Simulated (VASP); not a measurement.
Input for VASP

**INCAR**
```
SYSTEM = Be2C
PREC = Accurate
ENCUT = 520
EDIFF = 1E-6
NELM = 4
ALGO = Normal
LREAL = .FALSE.
LASPH = .TRUE.
ISMEAR = 0
SIGMA = 0.05
GGA = PE
LWAVE = .FALSE.
LCHARG = .FALSE.
ISIF = 2
```

File KPOINTS:
```
Automatic mesh
0
Gamma
7 7 7
0 0 0
```

### POSCAR
```
Be2C
1
    0.0000000000     2.1700000000     2.1700000000
    2.1700000000     0.0000000000     2.1700000000
    2.1700000000     2.1700000000     0.0000000000
Be C
2 1
Direct
  0.2500000000   0.2500000000   0.2500000000
  0.7500000000   0.7500000000   0.7500000000
  0.0000000000   0.0000000000   0.0000000000
```

POTCAR, in this order: Be C (PBE.64 set). Program: vasp_std.

What VASP printed:

File standard output:
```
 POSCAR found type information on POSCAR BeC
 POSCAR found :  2 types and       3 ions
 Reading from existing POTCAR
 Reading from existing POTCAR
 LDA part: xc-table for (Slater+PW92), standard interpolation
 POSCAR, INCAR and KPOINTS ok, starting setup
 WAVECAR not read
 entering main loop
       N       E                     dE             d eps       ncg     rms          rms(c)
DAV:   1     0.336882353826E+01    0.33688E+01   -0.42499E+03   328   0.920E+02
DAV:   2    -0.181628120929E+02   -0.21532E+02   -0.18465E+02   488   0.121E+02
DAV:   3    -0.185499181103E+02   -0.38711E+00   -0.37072E+00   384   0.157E+01
DAV:   4    -0.185514855681E+02   -0.15675E-02   -0.15675E-02   520   0.119E+00

 -----------------------------------------------------------------------------
|                                                                             |
|           W    W    AA    RRRRR   N    N  II  N    N   GGGG   !!!           |
|           W    W   A  A   R    R  NN   N  II  NN   N  G    G  !!!           |
|           W    W  A    A  R    R  N N  N  II  N N  N  G       !!!           |
|           W WW W  AAAAAA  RRRRR   N  N N  II  N  N N  G  GGG   !            |
|           WW  WW  A    A  R   R   N   NN  II  N   NN  G    G                |
|           W    W  A    A  R    R  N    N  II  N    N   GGGG   !!!           |
|                                                                             |
|     The electronic self-consistency was not achieved in the given           |
|     number of steps (NELM). The forces and other quantities evaluated       |
|     might not be reliable so examine the results carefully. If you find     |
|     spurious results, we suggest increasing NELM, if you were close to      |
|     convergence or switching to a different ALGO or adjusting the           |
|     density mixing parameters otherwise.                                    |
|                                                                             |
 -----------------------------------------------------------------------------

   1 F= -.18551486E+02 E0= -.18551486E+02  d E =-.234941E-15
```

**OUTCAR**
```
------------------------ aborting loop EDIFF was not reached (unconverged)  ----------------------------
  FORCE on cell =-STRESS in cart. coord.  units (eV):
  Direction    XX          YY          ZZ          XY          YZ          ZX
  --------------------------------------------------------------------------------------
  Total        8.6218209      8.6218209      8.6218209      0.0000000      0.0000000      0.0000000
  in kB      675.9279164    675.9279164    675.9279164      0.0000000      0.0000000      0.0000000
  external PRESSURE =     675.9279164 kB  Pullay stress =       0.0000000 kB
  volume of cell :       20.44
      direct lattice vectors                 reciprocal lattice vectors
     0.000000000  2.170000000  2.170000000    -0.230414747  0.230414747  0.230414747
     2.170000000  0.000000000  2.170000000     0.230414747 -0.230414747  0.230414747
     2.170000000  2.170000000  0.000000000     0.230414747  0.230414747 -0.230414747
  FREE ENERGIE OF THE ION-ELECTRON SYSTEM (eV)
  ---------------------------------------------------
  free  energy   TOTEN  =       -18.5514855681 eV

  energy  without entropy=      -18.5514855681  energy(sigma->0) =      -18.55148557
```
(Selected blocks of OUTCAR.)

### Question
Read the log: what went wrong, and how is it fixed?

### Answer
The cause: NELM is too small, so the electronic loop ends before EDIFF is met. Convergence was not reached. Against the sound run, the energy per atom (σ→0) falls by 0.366 eV/atom; the pressure rises by 68.80 GPa; the band gap rises by 1.50 eV. To mend it, set NELM = 100.

The mended run (PBE GGA, plane waves, VASP's PBE PAW potentials (set 64)) converges, and its OSZICAR ends with
```
   1 F= -.17453662E+02 E0= -.17453662E+02  d E =-.303463E-18
```

The compound is Be2C in the antifluorite structure. The cell was not relaxed at this level.
